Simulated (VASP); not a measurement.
Level of theory: rev-vdW-DF2, VASP's PBE PAW potentials (set 64) (plane waves; VASP).

Input for VASP

### INCAR
```
! general
SYSTEM  =ZrS2
PREC    =Accurate
ENCUT   =520
LREAL   =F   ! projection in real space or not
LASPH   =T   ! aspherical one-centre terms

! electronic loop
EDIFF   =1E-7   ! SCF stop (eV)
NELM    =100
ALGO    =Normal   ! blocked Davidson
LMAXMIX =4   ! l cut-off of mixed one-centre charges

! smearing
ISMEAR  =-5

! functional
GGA     =MK
LUSE_VDW=T
AGGAC   =0.0
PARAM1  =0.1234568
PARAM2  =0.7114
ZAB_VDW =-1.8867

! ions
ISIF    =2   ! forces and stress, cell fixed

! output
LWAVE   =F
LCHARG  =T
LORBIT  =11   ! lm-projected
NEDOS   =601   ! DOS grid

! other
LEFG    =T
```

KPOINTS:
```
Regular mesh
0
gamma
 8 8 5
```

### POSCAR
```
ZrS2
1
    1.8293359195    -3.1685027788    -0.0000000000
    1.8293359195     3.1685027788     0.0000000000
    0.0000000000     0.0000000000     5.8251595895
Zr S
1 2
Direct
  0.0000000000   0.0000000000   0.0000000000
  0.3333330000   0.6666670000   0.2501268515
  0.6666670000   0.3333330000   0.7498731485
```

POTCAR, in this order: Zr_sv S (PBE.64 set). Program: vasp_std.

Output of the run:

### OUTCAR
```
 ion  position               nearest neighbor table
   1  0.000  0.000  0.000-   2 2.57   3 2.57   3 2.57   2 2.57   3 2.57   2 2.57
   2  0.333  0.667  0.250-   1 2.57   1 2.57   1 2.57
   3  0.667  0.333  0.750-   1 2.57   1 2.57   1 2.57
  LATTYP: Found a hexagonal cell.
 ALAT       =     3.6586718582
 C/A-ratio  =     1.5921514187
 Subroutine PRICEL returns:
 Original cell was already a primitive cell.
 Subroutine GETGRP returns: Found 12 space group operations
The static configuration has the point symmetry D_3d.
The dynamic configuration has the point symmetry D_3d.
 Subroutine INISYM returns: Found 12 space group operations
 Subroutine IBZKPT returns following result:
 Found     40 irreducible k-points:

 Following reciprocal coordinates:
            Coordinates               Weight
  0.000000  0.000000  0.000000      1.000000
  0.125000  0.000000  0.000000      6.000000
  0.250000  0.000000  0.000000      6.000000
  0.375000  0.000000  0.000000      6.000000
  0.500000  0.000000  0.000000      3.000000
  0.125000  0.125000  0.000000      6.000000
  0.250000  0.125000  0.000000     12.000000
...
```

### OSZICAR
```
       N       E                     dE             d eps       ncg     rms          rms(c)
DAV:   1     0.182030274732E+03    0.18203E+03   -0.12151E+04  1280   0.139E+03
DAV:   2    -0.853857313156E+01   -0.19057E+03   -0.18884E+03  1648   0.317E+02
DAV:   3    -0.185298279506E+02   -0.99913E+01   -0.99751E+01  2296   0.684E+01
DAV:   4    -0.187901778866E+02   -0.26035E+00   -0.26031E+00  1760   0.917E+00
DAV:   5    -0.187953710677E+02   -0.51932E-02   -0.51931E-02  2096   0.115E+00    0.165E+01
DAV:   6    -0.167178942951E+02    0.20775E+01   -0.90540E+00  1472   0.165E+01    0.829E+00
DAV:   7    -0.166641702935E+02    0.53724E-01   -0.62503E-01  2024   0.480E+00    0.391E+00
DAV:   8    -0.166673322556E+02   -0.31620E-02   -0.84804E-02  1776   0.201E+00    0.707E-01
DAV:   9    -0.166676519699E+02   -0.31971E-03   -0.11038E-02  1760   0.737E-01    0.459E-01
DAV:  10    -0.166678664764E+02   -0.21451E-03   -0.15701E-03  1936   0.308E-01    0.162E-01
DAV:  11    -0.166678298564E+02    0.36620E-04   -0.13241E-04  1688   0.800E-02    0.501E-02
DAV:  12    -0.166678421332E+02   -0.12277E-04   -0.36720E-05  1728   0.431E-02    0.226E-02
DAV:  13    -0.166678414125E+02    0.72064E-06   -0.17783E-06  1768   0.742E-03    0.131E-02
DAV:  14    -0.166678412037E+02    0.20880E-06   -0.55415E-07  1776   0.447E-03    0.273E-03
DAV:  15    -0.166678412188E+02   -0.15067E-07   -0.29221E-08  1008   0.127E-03
   1 F= -.16667841E+02 E0= -.16667841E+02  d E =0.000000E+00
```

**OUTCAR**
```
------------------------ aborting loop because EDIFF is reached ----------------------------------------
  FORCE on cell =-STRESS in cart. coord.  units (eV):
  Direction    XX          YY          ZZ          XY          YZ          ZX
  --------------------------------------------------------------------------------------
  Total       -0.0543711     -0.0543711     -0.0010032      0.0000000      0.0000000      0.0000000
  in kB       -1.2900110     -1.2900110     -0.0238012      0.0000000      0.0000000      0.0000000
  external PRESSURE =      -0.8679411 kB  Pullay stress =       0.0000000 kB
  volume of cell :       67.53
      direct lattice vectors                 reciprocal lattice vectors
     1.829335920 -3.168502779  0.000000000     0.273323229 -0.157803239  0.000000000
     1.829335920  3.168502779  0.000000000     0.273323229  0.157803239  0.000000000
     0.000000000  0.000000000  5.825159590     0.000000000  0.000000000  0.171669116
 POSITION                                       TOTAL-FORCE (eV/Angst)
 -----------------------------------------------------------------------------------
      0.00000      0.00000      0.00000        -0.000000      0.000000      0.000000
      1.82934      1.05617      1.45703         0.000000      0.000000      0.020622
      1.82934     -1.05617      4.36813         0.000000     -0.000000     -0.020622
 -----------------------------------------------------------------------------------
    total drift:                                0.000000     -0.000000      0.000000
  FREE ENERGIE OF THE ION-ELECTRON SYSTEM (eV)
  ---------------------------------------------------
  free  energy   TOTEN  =       -16.6678412188 eV

  energy  without entropy=      -16.6678412188  energy(sigma->0) =      -16.66784122

 total charge

# of ion       s       p       d       tot
------------------------------------------
    1        2.172   6.019   1.450   9.641
    2        1.348   2.406   0.000   3.753
    3        1.348   2.406   0.000   3.753
--------------------------------------------------
tot          4.867  10.831   1.450  17.148

 Electric field gradients after diagonalization (V/A^2)
 (convention: |V_zz| > |V_xx| > |V_yy|)
----------------------------------------------------------------------
 ion       V_xx      V_yy      V_zz     asymmetry (V_yy - V_xx)/ V_zz
----------------------------------------------------------------------
   1       6.606     6.606   -13.211       0.000
   2      -0.756    -0.755     1.511       0.001
   3      -0.756    -0.755     1.511       0.001
```
(Selected blocks of OUTCAR.)

The compound is ZrS2 in the 1T layered structure. It was relaxed first.
